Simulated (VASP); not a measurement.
Level of theory: PBE GGA, VASP's PBE PAW potentials (set 64) (plane waves; VASP).

VASP ran on this input.

**POSCAR**
```
Rh, (111) planes slid
1
    2.6870060000     0.0000000000     0.0000000000
   -1.3435030000     2.3270150000     0.0000000000
    1.1755650000     0.6787130000    19.7453790000
Rh
9
Direct
 -0.0000580000  -0.0000290000   0.0001000000
  0.6017940000   0.3008970000   0.1112110000
  0.2036450000   0.6018230000   0.2223220000
  0.8054970000  -0.0972510000   0.3334330000
  0.4073490000   0.2036750000   0.4445440000
  0.0092010000   0.5046000000   0.5556560000
  0.6110530000  -0.1944740000   0.6667670000
  0.2129050000   0.1064520000   0.7778780000
 -0.1852440000   0.4073780000   0.8889890000
```

**INCAR**
```
! general
SYSTEM  = Rh, (111) planes slid
PREC    = Normal
ENCUT   = 400   ! plane-wave cut-off (eV)
LREAL   = Auto   ! projection in real space or not
LASPH   = T
SYMPREC = 1E-4

! electronic loop
EDIFF   = 1E-5   ! SCF stop (eV)
NELM    = 100   ! most electronic steps
NELMIN  = 4
ALGO    = Normal   ! blocked Davidson
LMAXMIX = 4   ! l cut-off of mixed one-centre charges

! smearing
ISMEAR  = 1   ! Methfessel-Paxton
SIGMA   = 0.1

! functional
GGA     = PE   ! PBE

! ions
IBRION  = 2   ! conjugate gradients
NSW     = 0   ! most ionic steps
ISIF    = 2   ! forces and stress, cell fixed
EDIFFG  = -0.03   ! ionic stop

! output
LWAVE   = T
LCHARG  = F
```

### KPOINTS
```
Automatic mesh
0
Gamma
14 14 2
0 0 0
```

POTCAR, in this order: Rh_pv (PBE.64 set). Program: vasp_std.

Output

### OUTCAR
```
 ion  position               nearest neighbor table
   1  1.000  1.000  0.000-   9 2.64   9 2.64   2 2.69   2 2.69   2 2.69   9 2.80
   2  0.602  0.301  0.111-   3 2.69   1 2.69   3 2.69   1 2.69   1 2.69   3 2.69
   3  0.204  0.602  0.222-   2 2.69   4 2.69   2 2.69   4 2.69   4 2.69   2 2.69
   4  0.805  0.903  0.333-   3 2.69   5 2.69   5 2.69   3 2.69   5 2.69   3 2.69
   5  0.407  0.204  0.445-   4 2.69   4 2.69   4 2.69   6 2.69   6 2.69   6 2.69
   6  0.009  0.505  0.556-   7 2.69   7 2.69   7 2.69   5 2.69   5 2.69   5 2.69
   7  0.611  0.806  0.667-   6 2.69   8 2.69   8 2.69   6 2.69   8 2.69   6 2.69
   8  0.213  0.106  0.778-   9 2.69   7 2.69   9 2.69   7 2.69   7 2.69   9 2.69
   9  0.815  0.407  0.889-   1 2.64   1 2.64   8 2.69   8 2.69   8 2.69   1 2.80
  LATTYP: Found a base centered monoclinic cell.
 ALAT       =     4.6540306842
 B/A-ratio  =     0.5773502126
 C/A-ratio  =     4.2526541989
 COS(beta)  =    -0.0685846206
 Subroutine PRICEL returns:
 Original cell was already a primitive cell.
 Subroutine GETGRP returns: Found  4 space group operations
The static configuration has the point symmetry C_1h.
 The point group associated with its full space group is C_2h.
The dynamic configuration has the point symmetry C_1h.
 Subroutine INISYM returns: Found  4 space group operations
 Subroutine IBZKPT returns following result:
 Found    114 irreducible k-points:

 Following reciprocal coordinates:
            Coordinates               Weight
  0.000000  0.000000  0.000000      1.000000
  0.071429  0.000000 -0.000000      2.000000
  0.142857 -0.000000 -0.000000      2.000000
  0.214286  0.000000  0.000000      2.000000
  0.285714  0.000000  0.000000      2.000000
  0.357143  0.000000 -0.000000      2.000000
  0.428571  0.000000  0.000000      2.000000
  0.500000 -0.000000  0.000000      1.000000
  0.000000  0.071429  0.000000      4.000000
  0.071429  0.071429 -0.000000      4.000000
  0.142857  0.071429 -0.000000      4.000000
  0.214286  0.071429  0.000000      4.000000
  0.285714  0.071429 -0.000000      4.000000
  0.357143  0.071429 -0.000000      4.000000
  0.428571  0.071429  0.000000      4.000000
  0.000000  0.142857  0.000000      4.000000
  0.071429  0.142857  0.000000      4.000000
  0.142857  0.142857 -0.000000      4.000000
  0.214286  0.142857  0.000000      4.000000
  0.285714  0.142857  0.000000      4.000000
  0.357143  0.142857 -0.000000      4.000000
  0.428571  0.142857  0.000000      2.000000
 -0.071429  0.142857  0.000000      2.000000
  0.000000  0.214286  0.000000      4.000000
  0.071429  0.214286  0.000000      4.000000
  0.142857  0.214286 -0.000000      4.000000
  0.214286  0.214286 -0.000000      4.000000
  0.285714  0.214286  0.000000      4.000000
  0.357143  0.214286  0.000000      4.000000
 -0.142857  0.214286  0.000000      4.000000
  0.000000  0.285714  0.000000      4.000000
  0.071429  0.285714  0.000000      4.000000
  0.142857  0.285714 -0.000000      4.000000
  0.214286  0.285714  0.000000      4.000000
  0.285714  0.285714  0.000000      4.000000
  0.357143  0.285714 -0.000000      2.000000
 -0.214286  0.285714  0.000000      4.000000
 -0.142857  0.285714  0.000000      2.000000
  0.000000  0.357143  0.000000      4.000000
  0.071429  0.357143  0.000000      4.000000
   k-points           NKPTS =    114   k-points in BZ     NKDIM =    114   number of bands    NBANDS=     81
   number of dos      NEDOS =    301   number of ions     NIONS =      9
   total plane-waves  NPLWV =  19208
   dimension x,y,z NGX =    14 NGY =   14 NGZ =   98
   dimension x,y,z NGXF=    28 NGYF=   28 NGZF=  196
   ions per type =               9
   PREC   = normal    normal or accurate (medium, high low for compatibility)
   ISTART =      0    job   : 0-new  1-cont  2-samecut
...
```

### OSZICAR
```
       N       E                     dE             d eps       ncg     rms          rms(c)
DAV:   1     0.168188003775E+04    0.16819E+04   -0.70531E+04 19308   0.162E+03
DAV:   2     0.485909482835E+01   -0.16770E+04   -0.16280E+04 19288   0.559E+02
DAV:   3    -0.680273727258E+02   -0.72886E+02   -0.67622E+02 19871   0.120E+02
DAV:   4    -0.695589284407E+02   -0.15316E+01   -0.15191E+01 19321   0.160E+01
DAV:   5    -0.695897485578E+02   -0.30820E-01   -0.23571E-01 19759   0.198E+00    0.307E+01
DAV:   6    -0.661273704439E+02    0.34624E+01   -0.17043E+01 19429   0.221E+01    0.155E+01
DAV:   7    -0.152025142440E+03   -0.85898E+02   -0.14882E+02 24066   0.101E+02    0.726E+01
DAV:   8    -0.801465535969E+02    0.71879E+02   -0.78531E+01 22186   0.258E+01    0.325E+01
DAV:   9    -0.694312938700E+02    0.10715E+02   -0.14160E+01 19339   0.225E+01    0.206E+01
DAV:  10    -0.664403719205E+02    0.29909E+01   -0.21863E+01 20052   0.216E+01    0.122E+01
DAV:  11    -0.656389673209E+02    0.80140E+00   -0.40998E+00 19358   0.115E+01    0.750E+00
DAV:  12    -0.652331810328E+02    0.40579E+00   -0.15780E+00 20061   0.658E+00    0.274E+00
DAV:  13    -0.651778573865E+02    0.55324E-01   -0.39417E-01 19366   0.446E+00    0.180E+00
DAV:  14    -0.651531329237E+02    0.24724E-01   -0.77149E-02 19359   0.210E+00    0.103E+00
DAV:  15    -0.651519865311E+02    0.11464E-02   -0.16688E-02 19418   0.869E-01    0.610E-01
DAV:  16    -0.651536469955E+02   -0.16605E-02   -0.21495E-02 19735   0.103E+00    0.724E-01
DAV:  17    -0.651504100532E+02    0.32369E-02   -0.73054E-03 19781   0.574E-01    0.241E-01
DAV:  18    -0.651500701528E+02    0.33990E-03   -0.68542E-04 19887   0.158E-01    0.108E-01
DAV:  19    -0.651499987594E+02    0.71393E-04   -0.55535E-04 16946   0.136E-01    0.530E-02
DAV:  20    -0.651499887492E+02    0.10010E-04   -0.18031E-04 16149   0.936E-02    0.289E-02
DAV:  21    -0.651499831355E+02    0.56137E-05   -0.39970E-05 10472   0.447E-02
   1 F= -.65149983E+02 E0= -.65149733E+02  d E =-.751354E-03
```

**OUTCAR**
```
------------------------ aborting loop because EDIFF is reached ----------------------------------------
  FORCE on cell =-STRESS in cart. coord.  units (eV):
  Direction    XX          YY          ZZ          XY          YZ          ZX
  --------------------------------------------------------------------------------------
  Total        4.2323449      4.3402187      4.0464978     -0.0934228      0.1936206      0.3353623
  in kB       54.9235175     56.3234046     52.5117631     -1.2123565      2.5126315      4.3520267
  external PRESSURE =      54.5862284 kB  Pullay stress =       0.0000000 kB
  volume of cell :      123.46
      direct lattice vectors                 reciprocal lattice vectors
     2.687006000  0.000000000  0.000000000     0.372161432  0.214867545 -0.029542778
    -1.343503000  2.327015000  0.000000000     0.000000000  0.429735090 -0.014771395
     1.175565000  0.678713000 19.745379000     0.000000000  0.000000000  0.050644761
 POSITION                                       TOTAL-FORCE (eV/Angst)
 -----------------------------------------------------------------------------------
      1.34350      2.32702      0.00197         0.239779      0.138437      0.227909
      1.34350      0.77567      2.19590        -0.027925     -0.016123      0.028424
     -0.00000      1.55134      4.38983        -0.001173     -0.000677     -0.044610
      1.34350      2.32702      6.58376        -0.002076     -0.001199     -0.010171
      1.34350      0.77567      8.77769         0.000000     -0.000000      0.000000
      0.00000      1.55134     10.97164         0.002076      0.001199      0.010171
      1.34350      2.32701     13.16557         0.001173      0.000677      0.044610
      1.34350      0.77567     15.35950         0.027925      0.016123     -0.028424
      2.68701      1.55134     17.55342        -0.239779     -0.138437     -0.227909
 -----------------------------------------------------------------------------------
    total drift:                               -0.001213     -0.000703      0.009893
  FREE ENERGIE OF THE ION-ELECTRON SYSTEM (eV)
  ---------------------------------------------------
  free  energy   TOTEN  =       -65.1499831355 eV

  energy  without entropy=      -65.1492317811  energy(sigma->0) =      -65.14973268
```
(Selected blocks of OUTCAR.)

The cell is a supercell, built from Rh (fcc).
